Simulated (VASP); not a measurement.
Level of theory: PBEsol GGA, VASP's PBE PAW potentials (set 64) (plane waves; VASP 6.6.1).

VASP ran on this input.

### INCAR
```
ENCUT = 400
LWAVE = F
SYSTEM = Hg4S3Se
EDIFF = 1E-7   ! SCF stop (eV)
PREC = Accurate
ISMEAR = 0
SIGMA = 0.05   ! width (eV)
NELM = 100   ! most electronic steps
ICHARG = 11   ! fixed density
GGA = PS
LASPH = T   ! aspherical one-centre terms
LREAL = F
ALGO = Normal
LORBIT = 11
LMAXMIX = 6   ! l cut-off of mixed one-centre charges
LCHARG = F
```

File POSCAR:
```
Hg4S3Se
1.0
  0.0000000000   2.9730032755   2.9730032755
  2.9730032755   0.0000000000   2.9730032755
 11.9098225495  11.9098225495  -0.0178094472
Hg Se S
4 1 3
Cartesian
 11.8396426716  11.8396426716   0.0523704301
  6.0137027119   6.0137027119   5.8783103902
  8.9462393956   8.9462393956   5.9187769821
  8.9142088193   8.9142088193   0.0048010074
  1.5068980079   1.5068980079   1.4661052682
  4.4984871796   4.4984871796   1.4475193721
  7.4394558747   7.4394558747   1.4795539520
 10.3771210026  10.3771210026   1.5148921003
```

File KPOINTS:
```
k-points along high-symmetry lines
12
Line-mode
Reciprocal
  0.000000   0.000000   0.000000 ! GAMMA
  0.000000   0.000000  -0.500000 ! T

  0.000000   0.000000  -0.500000 ! T
 -0.328125   0.328125  -0.500000 ! H_2

 -0.343750   0.328125  -0.187500 ! H_0
  0.000000   0.500000   0.500000 ! L

  0.000000   0.500000   0.500000 ! L
  0.000000   0.000000   0.000000 ! GAMMA

  0.000000   0.000000   0.000000 ! GAMMA
 -0.335938   0.335938   0.000000 ! S_0

 -0.335938   0.328125  -0.343750 ! S_2
 -0.500000   0.000000  -1.000000 ! F

 -0.500000   0.000000  -1.000000 ! F
  0.000000   0.000000   0.000000 ! GAMMA
```

POTCAR, in this order: Hg Se S (PBE.64 set). Program: vasp_std. Read from the step before: CHGCAR.

Output

### OSZICAR
```
       N       E                     dE             d eps       ncg     rms          rms(c)
DAV:   1     0.472629082658E+03    0.47263E+03   -0.29924E+04  7224   0.123E+03
DAV:   2     0.124381256070E+02   -0.46019E+03   -0.45075E+03  8131   0.331E+02
DAV:   3    -0.161904883027E+02   -0.28629E+02   -0.28374E+02  8526   0.782E+01
DAV:   4    -0.166472857852E+02   -0.45680E+00   -0.45366E+00  8048   0.953E+00
DAV:   5    -0.166572465473E+02   -0.99608E-02   -0.99537E-02  8435   0.130E+00
DAV:   6    -0.166575329810E+02   -0.28643E-03   -0.28639E-03  8076   0.213E-01
DAV:   7    -0.166575447870E+02   -0.11806E-04   -0.11805E-04  8504   0.370E-02
DAV:   8    -0.166575452647E+02   -0.47772E-06   -0.47755E-06  7798   0.670E-03
DAV:   9    -0.166575452875E+02   -0.22844E-07   -0.23006E-07  5865   0.128E-03
   1 F= -.16657545E+02 E0= -.16653428E+02  d E =-.823489E-02
```

**OUTCAR**
```
 val. band max:        1.8194835081   @ k =   0.0000   0.0000   0.0000

 cond. band min:       1.8372989985   @ k =   0.0000   0.0000  -0.1818



 k-point     1 :       0.0000    0.0000    0.0000
  band No.  band energies     occupation
      1     -11.4853      2.00000
      2     -11.2377      2.00000
      3     -11.2275      2.00000
      4     -10.9637      2.00000
      5      -5.3242      2.00000
      6      -5.3242      2.00000
      7      -5.3107      2.00000
      8      -5.2445      2.00000
      9      -5.2445      2.00000
     10      -5.1726      2.00000
     11      -5.1726      2.00000
     12      -5.1582      2.00000
     13      -5.1158      2.00000
     14      -5.0364      2.00000
     15      -5.0364      2.00000
     16      -4.4823      2.00000
     17      -4.4823      2.00000
     18      -4.4701      2.00000
     19      -4.4701      2.00000
     20      -4.4411      2.00000
     21      -4.4411      2.00000
     22      -4.4018      2.00000
     23      -4.4018      2.00000
     24      -4.1101      2.00000
     25      -3.7499      2.00000
     26      -1.3981      2.00000
     27      -1.2848      2.00000
     28       0.7054      2.00000
     29       0.7054      2.00000
     30       0.9979      2.00000
     31       1.0836      2.00000
     32       1.0837      2.00000
     33       1.3037      2.00000
     34       1.3037      2.00000
     35       1.6641      2.00000
     36       1.8195      1.27113
     37       1.8195      1.27106
     38       2.8263      0.00000
     39       2.9212      0.00000
     40       3.2850      0.00000
     41       7.0224      0.00000
     42       7.2605      0.00000
     43       7.5432      0.00000

 k-point     2 :       0.0000    0.0000   -0.0455
  band No.  band energies     occupation
      1     -11.4847      2.00000
      2     -11.2515      2.00000
      3     -11.2138      2.00000
      4     -10.9644      2.00000
      5      -5.3240      2.00000
      6      -5.3240      2.00000
...
```

The density is held fixed in this step, so its total energy and stress have no physical meaning. Unless said otherwise, spin-orbit coupling is left out, though it shifts the bands of the heavy elements here.

The run gives no band gap: bands 36 and 37 touch at Γ and are both partly filled. The two band edges printed above are only the nearest levels below and above the Fermi level, so their difference isn't a gap.

The structure was generated: Hg4S3Se was put into an ordered model structure (R3m), which need not be its known phase. It was relaxed first.
